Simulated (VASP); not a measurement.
All values below come from PBE GGA, VASP's PBE PAW potentials (set 64) (plane waves; VASP).

VASP input:

POSCAR:
```
PbI2
1
    2.3373643236    -4.0484339347     0.0000000000
    2.3373643236     4.0484339347    -0.0000000000
   -0.0000000000     0.0000000000     7.5728571823
Pb I
1 2
Direct
  1.0000000000   0.0000000000   0.0000000000
  0.3333330000   0.6666670000   0.2457358494
  0.6666670000   0.3333330000   0.7542641506
```

**KPOINTS**
```
k-points along high-symmetry lines
10
Line-mode
Reciprocal
  0.000000   0.000000   0.000000 ! GAMMA
  0.500000  -0.000000   0.000000 ! M

  0.500000  -0.000000   0.000000 ! M
  0.333333   0.333333   0.000000 ! K

  0.333333   0.333333   0.000000 ! K
  0.000000   0.000000   0.000000 ! GAMMA

  0.000000   0.000000   0.000000 ! GAMMA
  0.000000   0.000000   0.500000 ! A

  0.000000   0.000000   0.500000 ! A
  0.500000  -0.000000   0.500000 ! L

  0.500000  -0.000000   0.500000 ! L
  0.333333   0.333333   0.500000 ! H

  0.333333   0.333333   0.500000 ! H
  0.000000   0.000000   0.500000 ! A

  0.500000  -0.000000   0.500000 ! L
  0.500000  -0.000000   0.000000 ! M

  0.333333   0.333333   0.500000 ! H
  0.333333   0.333333   0.000000 ! K
```

### INCAR
```
! general
SYSTEM   =  PbI2
PREC     =  Accurate
ENCUT    =  520   ! plane-wave cut-off (eV)
LREAL    =  .FALSE.   ! projection in real space or not
LASPH    =  .TRUE.
ICHARG   =  11   ! fixed density

! electronic loop
EDIFF    =  1E-7   ! SCF stop (eV)
NELM     =  100
ALGO     =  Normal   ! blocked Davidson
LMAXMIX  =  4   ! l cut-off of mixed one-centre charges

! smearing
ISMEAR   =  0
SIGMA    =  0.05

! functional
GGA      =  PE

! output
LWAVE    =  .FALSE.
LCHARG   =  .FALSE.
LORBIT   =  11
```

POTCAR, in this order: Pb_d I (PBE.64 set). Program: vasp_std. Read from the step before: CHGCAR.

Output of the run:

### OSZICAR
```
       N       E                     dE             d eps       ncg     rms          rms(c)
DAV:   1     0.232552262355E+03    0.23255E+03   -0.11740E+04  3248   0.134E+03
DAV:   2     0.124062160786E+02   -0.22015E+03   -0.21508E+03  3968   0.319E+02
DAV:   3    -0.754237495975E+01   -0.19949E+02   -0.19606E+02  4082   0.105E+02
DAV:   4    -0.824112457465E+01   -0.69875E+00   -0.69790E+00  4252   0.256E+01
DAV:   5    -0.825608742863E+01   -0.14963E-01   -0.14962E-01  4056   0.313E+00
DAV:   6    -0.825650519547E+01   -0.41777E-03   -0.41776E-03  4478   0.506E-01
DAV:   7    -0.825651088935E+01   -0.56939E-05   -0.56939E-05  4064   0.595E-02
DAV:   8    -0.825651099077E+01   -0.10142E-06   -0.10142E-06  4440   0.875E-03
DAV:   9    -0.825651099174E+01   -0.96452E-09   -0.98494E-09  2664   0.922E-04
   1 F= -.82565110E+01 E0= -.82565110E+01  d E =-.585400E-16
```

**OUTCAR**
```
 val. band max:        1.2795925297   @ k =   0.3333   0.3333   0.5000

 cond. band min:       3.6928244648   @ k =   0.0000   0.0000   0.5000



 k-point     1 :       0.0000    0.0000    0.0000
  band No.  band energies     occupation
      1     -14.6465      2.00000
      2     -14.6464      2.00000
      3     -14.6412      2.00000
      4     -14.6328      2.00000
      5     -14.6328      2.00000
      6     -10.3657      2.00000
      7      -9.8222      2.00000
      8      -5.2905      2.00000
      9       0.5363      2.00000
     10       0.5363      2.00000
     11       0.5461      2.00000
     12       0.7046      2.00000
     13       0.7046      2.00000
     14       0.7350      2.00000
     15       3.8509      0.00000
     16       4.7325      0.00000
     17       4.7325      0.00000
     18       7.4495      0.00000

 k-point     2 :       0.0556    0.0000    0.0000
  band No.  band energies     occupation
      1     -14.6473      2.00000
      2     -14.6462      2.00000
      3     -14.6409      2.00000
      4     -14.6330      2.00000
      5     -14.6327      2.00000
      6     -10.3538      2.00000
      7      -9.8164      2.00000
      8      -5.3016      2.00000
      9       0.2247      2.00000
     10       0.4732      2.00000
     11       0.5859      2.00000
     12       0.7381      2.00000
     13       0.7618      2.00000
     14       0.8524      2.00000
     15       3.9354      0.00000
     16       4.6769      0.00000
     17       4.7586      0.00000
     18       7.5839      0.00000

 k-point     3 :       0.1111    0.0000    0.0000
  band No.  band energies     occupation
      1     -14.6498      2.00000
      2     -14.6455      2.00000
      3     -14.6402      2.00000
      4     -14.6334      2.00000
      5     -14.6322      2.00000
      6     -10.3187      2.00000
      7      -9.7999      2.00000
      8      -5.3349      2.00000
      9      -0.0911      2.00000
     10       0.3476      2.00000
...
```

The density is held fixed in this step, so its total energy and stress have no physical meaning. Without a dispersion term in the relaxation, distances and binding between the weakly bound layers, chains or molecules are unreliable, and so is what depends on them. Unless said otherwise, spin-orbit coupling is left out, though it shifts the bands of the heavy elements here.

The compound is PbI2 in the 1T layered structure. It was relaxed first, which changed the volume by +14 %.
